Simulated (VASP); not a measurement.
All values below come from PBE GGA, VASP's PBE PAW potentials (set 64) (plane waves; VASP 6.6.1).

VASP input:

**POSCAR**
```
In2Au
1
    0.0000000000     3.2879900000     3.2879900000
    3.2879900000     0.0000000000     3.2879900000
    3.2879900000     3.2879900000     0.0000000000
In Au
2 1
Direct
  0.7500000000   0.7500000000   0.7500000000
  0.2500000000   0.2500000000   0.2500000000
  0.0000000000   0.0000000000   0.0000000000
```

**KPOINTS**
```
Automatic mesh
0
Gamma
7 7 7
0 0 0
```

**INCAR**
```
ALGO  =  Normal
EDIFF  =  1E-3
ENCUT  =  400
GGA  =  PE
ISIF  =  2
ISMEAR  =  1
LASPH  =  .True.
LCHARG  =  .False.
LMAXMIX  =  6
LREAL  =  .False.
LWAVE  =  .False.
NELM  =  100
PREC  =  Accurate
SIGMA  =  0.1
SYSTEM  =  In2Au
```

POTCAR, in this order: In_d Au (PBE.64 set). Program: vasp_std.

Problem. What will the output report for the number of irreducible k-points (NKPTS), number of bands (NBANDS), largest plane-wave count, number of space-group operations, FFT grid (NGX, NGY, NGZ)?

Solution. 
```
Item                                           Value
--------------------------------------  ------------
number of irreducible k-points (NKPTS)            20
number of bands (NBANDS)                          22
largest plane-wave count                        1309
number of space-group operations                  48
FFT grid (NGX, NGY, NGZ)                30 × 30 × 30
```

The structure comes from a computed database's In2Au entry (Fm-3m); how it stands against other phases isn't given here. The cell was not relaxed at this level. The run is one of a series of settings (EDIFF = 1E-3 against the base run), some of them coarse on purpose. The electron count is odd and the run is not spin-polarised, which forces a metal.
